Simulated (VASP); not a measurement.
Calculation: PBEsol GGA, VASP's PBE PAW potentials (set 64) (plane waves; VASP).

A VASP calculation is set up with these files.

### POSCAR
```
Sb
1.0
  3.8948953511  -2.1661333619  -0.0274532492
  3.8948953511   2.1661333619  -0.0274532492
  2.7153105975   0.0000000000   3.5341454492
Sb
2
Cartesian
  2.4744234312   0.0000000000   0.8195171219
  8.0306778685   0.0000000000   2.6597218289
```

### INCAR
```
ALGO  =  Normal
EDIFF  =  1E-7
ENCUT  =  400
GGA  =  PS
ICHARG  =  11
ISMEAR  =  0
LASPH  =  .TRUE.
LCHARG  =  .FALSE.
LMAXMIX  =  4
LORBIT  =  11
LREAL  =  .FALSE.
LWAVE  =  .FALSE.
NELM  =  100
PREC  =  Accurate
SIGMA  =  0.05
SYSTEM  =  Sb
```

KPOINTS:
```
k-points along high-symmetry lines
12
Line-mode
Reciprocal
  0.000000   0.000000   0.000000 ! GAMMA
 -0.500000  -0.500000  -0.500000 ! T

 -0.500000  -0.500000  -0.500000 ! T
 -0.239794  -0.760206  -0.500000 ! H_2

  0.239793  -0.500000  -0.239793 ! H_0
 -0.000000  -0.500000  -0.000000 ! L

 -0.000000  -0.500000  -0.000000 ! L
  0.000000   0.000000   0.000000 ! GAMMA

  0.000000   0.000000   0.000000 ! GAMMA
  0.369897  -0.369897   0.000000 ! S_0

 -0.000000  -0.630103  -0.369897 ! S_2
  0.000000  -0.500000  -0.500000 ! F

  0.000000  -0.500000  -0.500000 ! F
  0.000000   0.000000   0.000000 ! GAMMA
```

POTCAR, in this order: Sb (PBE.64 set). Program: vasp_std. Read from the step before: CHGCAR.

What VASP printed:

**OSZICAR**
```
       N       E                     dE             d eps       ncg     rms          rms(c)
DAV:   1     0.343375395585E+02    0.34338E+02   -0.31721E+03  1512   0.698E+02
DAV:   2    -0.560968335584E+01   -0.39947E+02   -0.38575E+02  2210   0.112E+02
DAV:   3    -0.694313296736E+01   -0.13334E+01   -0.13011E+01  1850   0.253E+01
DAV:   4    -0.695394452322E+01   -0.10812E-01   -0.10809E-01  2047   0.258E+00
DAV:   5    -0.695401470011E+01   -0.70177E-04   -0.70175E-04  1806   0.191E-01
DAV:   6    -0.695401576067E+01   -0.10606E-05   -0.10600E-05  1876   0.205E-02
DAV:   7    -0.695401578681E+01   -0.26140E-07   -0.25549E-07  1925   0.280E-03
   1 F= -.69540158E+01 E0= -.69535744E+01  d E =-.882820E-03
```

File OUTCAR:
```
 val. band max:        6.9061621442   @ k =  -0.4763  -0.5237  -0.5000

 cond. band min:       6.9849971253   @ k =   0.0000  -0.5000   0.0000



 k-point     1 :       0.0000    0.0000    0.0000
  band No.  band energies     occupation
      1      -5.5274      2.00000
      2       2.4485      2.00000
      3       5.2539      2.00000
      4       5.3734      2.00000
      5       5.3734      2.00000
      6       9.4755      0.00000
      7       9.9867      0.00000
      8       9.9867      0.00000
      9      12.1300      0.00000

 k-point     2 :      -0.0455   -0.0455   -0.0455
  band No.  band energies     occupation
      1      -5.5074      2.00000
      2       2.3211      2.00000
      3       5.3413      2.00000
      4       5.3775      2.00000
      5       5.3775      2.00000
      6       9.4508      0.00000
      7       9.9055      0.00000
      8       9.9055      0.00000
      9      12.1569      0.00000

 k-point     3 :      -0.0909   -0.0909   -0.0909
  band No.  band energies     occupation
      1      -5.4474      2.00000
      2       1.9862      2.00000
      3       5.3902      2.00000
      4       5.3902      2.00000
      5       5.5553      2.00000
      6       9.3802      0.00000
      7       9.6833      0.00000
      8       9.6833      0.00000
      9      12.0643      0.00000

 k-point     4 :      -0.1364   -0.1364   -0.1364
  band No.  band energies     occupation
      1      -5.3482      2.00000
      2       1.5284      2.00000
      3       5.4128      2.00000
      4       5.4128      2.00000
      5       5.8108      2.00000
      6       9.2694      0.00000
      7       9.3682      0.00000
      8       9.3682      0.00000
      9      11.9082      0.00000

 k-point     5 :      -0.1818   -0.1818   -0.1818
  band No.  band energies     occupation
      1      -5.2107      2.00000
      2       1.0101      2.00000
      3       5.4472      2.00000
      4       5.4472      2.00000
...
```

The density is held fixed in this step, so its total energy and stress have no physical meaning. Unless said otherwise, spin-orbit coupling is left out, though it shifts the bands of the heavy elements here.

The compound is Sb in the a7 structure. It was relaxed first. The band edges printed are only those found along these lines. Antimony is a semimetal, so the small gap between them is not a gap of the crystal: band extrema can lie off the path.
